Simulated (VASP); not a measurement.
# HoSi (P-6m2) in VASP: single point with PBE

Aim: the single point of HoSi with PBE.

Program: VASP 6.6.1. These are calculated values, not measurements. Logs are shortened: lines on timing, memory, paths and dates and some standing lists are left out, and cuts for length are marked.

## 1. The cell of the first run

The structure is hexagonal, space group P-6m2 (No. 187). The conventional cell has a = 3.027 Å, b = 3.027 Å, c = 4.944 Å, α = 90.00°, β = 90.00°, γ = 120.00°. Within 4.0 Å of Ho (site symmetry -6m2) lie 6 Si at 3.03 Å and 6 Ho at 3.03 Å. Within 4.0 Å of Si (site symmetry -6m2) lie 6 Ho at 3.03 Å and 6 Si at 3.03 Å.

## 2. Single point, PBE

Contents of INCAR:

```
SYSTEM = HoSi
ALGO     = Normal         ! electronic algorithm
EDIFF    = 1E-6           ! SCF threshold, eV
ENCUT    = 600            ! plane-wave cutoff, eV
GGA      = PE             ! functional
GGA_COMPAT= .False.      
ISIF     = 2              ! what is computed and relaxed
ISMEAR   = -1             ! smearing method
LASPH    = .True.         ! aspherical terms in the spheres
LCHARG   = .False.        ! write CHGCAR
LMAXMIX  = 6              ! l up to which the mixer works
LREAL    = .False.        ! projectors in reciprocal space
LWAVE    = .False.        ! write WAVECAR
NBANDS   = 20             ! bands
NELM     = 200            ! most SCF steps
PREC     = Accurate       ! precision mode
SIGMA    = 0.15           ! smearing width, eV
```

Contents of KPOINTS:

```
Automatic mesh
0
Gamma
  3 3 2
  0 0 0.5
```

Contents of POSCAR:

```
HoSi
1.0
    3.0273543026      0.0000000000      0.0000000000
   -1.5136771513      2.6217660867      0.0000000000
    0.0000000000      0.0000000000      4.9436490785
Ho Si
1 1
Direct
    0.0000000000      0.0000000000      0.0000000000
    0.3333330000      0.6666670000      0.5000000000
```

Potentials or basis: VASP PAW PBE potentials, release 64 (Ho, Si).

On the command line:

```bash
cat potpaw_PBE.64/Ho/POTCAR potpaw_PBE.64/Si/POTCAR > POTCAR
mpirun -np 1 vasp_std > vasp.out
```

OUTCAR:

```text
SYSTEM = HoSi
   EDIFF = 1E-6
   ENCUT = 600
   GGA = PE
   ISIF = 2
   ISMEAR = -1
   LASPH = .True.
   LREAL = .False.
   NELM = 200
   PREC = Accurate

 ion  position               nearest neighbor table
   1  0.000  0.000  0.000-   2 3.03   2 3.03   2 3.03   2 3.03   2 3.03   2 3.03
   2  0.333  0.667  0.500-   1 3.03   1 3.03   1 3.03   1 3.03   1 3.03   1 3.03

  LATTYP: Found a hexagonal cell.
 ALAT       =     3.0273543026
 C/A-ratio  =     1.6329932292

  Lattice vectors:

 A1 = (   3.0273543026,   0.0000000000,   0.0000000000)
 A2 = (  -1.5136771513,   2.6217660867,   0.0000000000)
 A3 = (   0.0000000000,   0.0000000000,   4.9436490785)

Analysis of symmetry for initial positions (statically):
=====================================================================
 Subroutine PRICEL returns:
 Original cell was already a primitive cell.

 Routine SETGRP: Setting up the symmetry group for a
 hexagonal supercell.

 Subroutine GETGRP returns: Found 12 space group operations
 (whereof 12 operations were pure point group operations)
 out of a pool of 24 trial point group operations.

The static configuration has the point symmetry D_3h.

Analysis of symmetry for dynamics (positions and initial velocities):
=====================================================================
 Subroutine PRICEL returns:
 Original cell was already a primitive cell.

 Routine SETGRP: Setting up the symmetry group for a
 hexagonal supercell.

 Subroutine GETGRP returns: Found 12 space group operations
 (whereof 12 operations were pure point group operations)
 out of a pool of 24 trial point group operations.

The dynamic configuration has the point symmetry D_3h.

 Subroutine INISYM returns: Found 12 space group operations
 (whereof 12 operations are pure point group operations),
 and found     1 'primitive' translations

----------------------------------------------------------------------------------------

                                     Primitive cell

  volume of cell :      39.2378

  direct lattice vectors                    reciprocal lattice vectors
     3.027354303  0.000000000  0.000000000     0.330321429  0.190711140  0.000000000
    -1.513677151  2.621766087  0.000000000     0.000000000  0.381422281  0.000000000
     0.000000000  0.000000000  4.943649079     0.000000000  0.000000000  0.202279730

  length of vectors
     3.027354303  3.027354610  4.943649079     0.381422319  0.381422281  0.202279730

  position of ions in fractional coordinates (direct lattice)
     0.000000000  0.000000000  0.000000000
     0.333333000  0.666667000  0.500000000

  ion indices of the primitive-cell ions
   primitive index   ion index
                 1           1
                 2           2

----------------------------------------------------------------------------------------

 KPOINTS: Automatic mesh

Automatic generation of k-mesh.
 Grid dimensions read from file:
 generate k-points for:    3    3    2

 Generating k-lattice:

  Cartesian coordinates                     Fractional coordinates (reciprocal lattice)
     0.110107143  0.063570380  0.000000000     0.333333333 -0.000000000  0.000000000
     0.000000000  0.127140760  0.000000000     0.000000000  0.333333333  0.000000000
     0.000000000  0.000000000  0.101139865     0.000000000  0.000000000  0.500000000

  Length of vectors
     0.127140773  0.127140760  0.101139865

  Shift w.r.t. Gamma in fractional coordinates (k-lattice)
     0.000000000  0.000000000  0.500000000

 Subroutine IBZKPT returns following result:
 ===========================================

 Found      3 irreducible k-points:

 Following reciprocal coordinates:
            Coordinates               Weight
  0.000000  0.000000  0.250000      2.000000
  0.333333  0.000000  0.250000     12.000000
  0.333333  0.333333  0.250000      4.000000
   k-points           NKPTS =      3   k-points in BZ     NKDIM =      3   number of bands    NBANDS=     20
   number of dos      NEDOS =    301   number of ions     NIONS =      2
   total plane-waves  NPLWV =  23040
   dimension x,y,z NGX =    24 NGY =   24 NGZ =   40
   dimension x,y,z NGXF=    48 NGYF=   48 NGZF=   80
   ions per type =               1   1
   NGX,Y,Z   is equivalent  to a cutoff of  13.18, 13.18, 13.45 a.u.
   NGXF,Y,Z  is equivalent  to a cutoff of  26.36, 26.36, 26.90 a.u.
 SYSTEM =  HoSi
   PREC   = accura    normal or accurate (medium, high low for compatibility)
   ISTART =      0    job   : 0-new  1-cont  2-samecut
   ICHARG =      2    charge: 1-file 2-atom 10-const
   ISPIN  =      1    spin polarized calculation?
   LNONCOLLINEAR =      F non collinear calculations
   LSORBIT =      F    spin-orbit coupling
   LASPH  =      T    aspherical Exc in radial PAW
   ENCUT  =  600.0 eV  44.10 Ry    6.64 a.u.   6.05  6.05  9.87*2*pi/ulx,y,z
   NELM   =    200;   NELMIN=  2; NELMDL= -5     # of ELM steps
   EDIFF  = 0.1E-05   stopping-criterion for ELM
   LREAL  =      F    real-space projection
   EDIFFG = 0.1E-04   stopping-criterion for IOM
   NSW    =      0    number of steps for IOM
   IBRION =     -1    ionic relax: 0-MD 1-quasi-New 2-CG
   NFREE  =      0    steps in history (QN), initial steepest desc. (CG)
   ISIF   =      2    stress and relaxation
   ISYM   =      2    0-nonsym 1-usesym 2-fastsym
   POTIM  = 0.5000    time-step for ionic-motion
   TEBEG  =    0.0;   TEEND  =   0.0 temperature during run
   PSTRESS=    0.0 pullay stress
   NELECT =      25.0000    total number of electrons
   NUPDOWN=      -1.0000    fix difference up-down
   EMIN   =  10.00;   EMAX   =-10.00  energy-range for DOS
   EFERMI =   0.00;   METHOD = LEGACY
   ISMEAR =    -1;   SIGMA  =   0.15  broadening in eV -4-tet -1-fermi 0-gaus
   EFERMI_NEDOS =   21; number of points for ismear=-14 and -15
   IALGO  =     38    algorithm
   IMIX   =      4    mixing-type and parameters
     AMIX     =   0.40;   BMIX     =  1.00
     AMIX_MAG =   1.60;   BMIX_MAG =  1.00
  volume/ion in A,a.u.               =      19.62       132.39
  Fermi-wavevector in a.u.,A,eV,Ry     =   1.408704  2.662065 27.000058  1.984448
  Thomas-Fermi vector in A             =   2.530835
   LORBIT       =      0    0 simple, 1 ext, 2 COOP (PROOUT), +10 PAW based schemes
   GGA     = PE    functional components
   LHFCALC =     F    Hartree Fock is set to
   AEXX    =    0.0000 exact exchange contribution
   IVDW    =     0    specifies the selected vdW correction
   LEPSILON=     F    determine dielectric tensor
   LRPA    =     F    only Hartree local field effects (RPA)
 non-spin polarized calculation
  energy-cutoff  :      600.00
  volume of cell :       39.24
 maximum number of plane-waves:      1335
   NGX = 13   NGY = 13   NGZ = 19

 number of electron      25.0000011 magnetization

 Free energy of the ion-electron system (eV)
  ---------------------------------------------------
  ext. energy  EPLUGINS =         0.00000000
  ---------------------------------------------------
  free energy    TOTEN  =       -10.36855395 eV

  energy without entropy =       -9.39760154  energy(sigma->0) =       -9.88307775

 E-fermi :   5.1462     XC(G=0): -11.2430

 val. band max:        5.0763273315   @ k =   0.3333   0.3333   0.2500
 cond. band min:       5.1586089088   @ k =   0.0000   0.0000   0.2500
 fundamental gap:      0.0822815773
 Fermi energy:         5.1461691999

 k-point     1 :       0.0000    0.0000    0.2500
  band No.  band energies     occupation
      1     -41.2761      2.00000
      2     -16.6581      2.00000
      3     -15.5830      2.00000
      4     -15.5829      2.00000
      5      -4.3063      2.00000
      6       1.4808      2.00000
[... 12 lines left out ...]
     19      12.0511      0.00000
     20      13.7823      0.00000

 k-point     2 :       0.3333    0.0000    0.2500
  band No.  band energies     occupation
      1     -41.0967      2.00000
      2     -17.1732      2.00000
      3     -16.3429      2.00000
      4     -15.9388      2.00000
      5      -2.1749      2.00000
      6       2.8822      2.00000
[... 12 lines left out ...]
     19      12.3669      0.00000
     20      13.0649      0.00000

 k-point     3 :       0.3333    0.3333    0.2500
  band No.  band energies     occupation
      1     -41.0047      2.00000
      2     -17.0534      2.00000
      3     -17.0408      2.00000
      4     -16.1789      2.00000
      5       0.5452      2.00000
      6       2.7572      2.00000
[... 12 lines left out ...]
     19      10.2176      0.00000
     20      13.6118      0.00000

------------------------ aborting loop because EDIFF is reached ----------------------------------------

  FORCE on cell =-STRESS in cart. coord.  units (eV):
  Direction    XX          YY          ZZ          XY          YZ          ZX
  --------------------------------------------------------------------------------------
  -------------------------------------------------------------------------------------
  Total        1.3324858      1.3324861     -1.7537554      0.0000000     -0.0000000      0.0000000
  in kB       54.4086989     54.4087136    -71.6101821      0.0000000     -0.0000000      0.0000000
  external PRESSURE =      12.4024101 kB  Pullay stress =       0.0000000 kB

 VOLUME and BASIS-vectors are now :
 -----------------------------------------------------------------------------
  energy-cutoff  :      600.00
  volume of cell :       39.24
      direct lattice vectors                 reciprocal lattice vectors
     3.027354303  0.000000000  0.000000000     0.330321429  0.190711140  0.000000000
    -1.513677151  2.621766087  0.000000000     0.000000000  0.381422281  0.000000000
     0.000000000  0.000000000  4.943649079     0.000000000  0.000000000  0.202279730

 POSITION                                       TOTAL-FORCE (eV/Angst)
 -----------------------------------------------------------------------------------
      0.00000      0.00000      0.00000         0.000000      0.000000      0.000000
     -0.00000      1.74784      2.47182        -0.000000      0.000000      0.000000
 -----------------------------------------------------------------------------------
    total drift:                                0.000071     -0.000041     -0.000000

  FREE ENERGIE OF THE ION-ELECTRON SYSTEM (eV)
  ---------------------------------------------------
  free  energy   TOTEN  =       -10.3685539471 eV

  energy  without entropy=       -9.3976015435  energy(sigma->0) =       -9.88307775
```

It took 21 s on 1 thread of Intel Xeon (Emerald Rapids), shared host; peak memory 0.16 GiB.

What came out:

```yaml
Free_energy: -10.3686 eV
Pressure: 1.2 GPa
Band_gap_on_the_k_mesh: zero (an odd number of electrons rules out a gap without spin polarisation)
```

Stress tensor (GPa, compression positive):
```
 5.44  0.00  0.00
 0.00  5.44  0.00
 0.00  0.00 -7.16
```

Levels at points of the mesh, in eV from the Fermi level:
```tsv
k point	band 9	band 10	band 11	band 12	band 13	band 14	band 15	band 16	band 17	band 18
(0.00, 0.00, 0.25)	-0.27	-0.27	-0.14	-0.14	-0.07	0.01	3.69	3.69	6.79	6.79
```

Caveat: the k points lie up to 0.80 Å⁻¹ apart, too coarse for converged energies and pressures of a metal; spin-orbit coupling is left out, which moves the levels of the heavy elements; an odd number of electrons without spin polarisation forces a metal; a magnetic or distorted state may lie lower; semilocal functionals describe open f shells poorly, which spoils levels, moments and volumes. Spin polarisation is off, so any magnetic state and its effect on volume and gap are missing.

The gap in the log of VASP goes by the Fermi energy; the results here count the filled bands.